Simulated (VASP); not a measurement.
Level of theory: LDA (Ceperley-Alder, Perdew-Zunger), VASP's LDA PAW potentials (set 64) (plane waves; VASP).

Gaps are without spin-orbit coupling. The SnBr2 cell is a hypothetical layered one (CdI2 type); the real compound is orthorhombic.

Task: Order these relaxed crystals by band gap, smallest first: AgCl, Fm-3m (225); ZnS, P6_3mc (186); MgSnAs2, I-42d (122); SnBr2, P-3m1 (164).

Result: MgSnAs2, I-42d (122) (0.53 eV), AgCl, Fm-3m (225) (0.65 eV), SnBr2, P-3m1 (164) (1.55 eV), ZnS, P6_3mc (186) (2.23 eV)
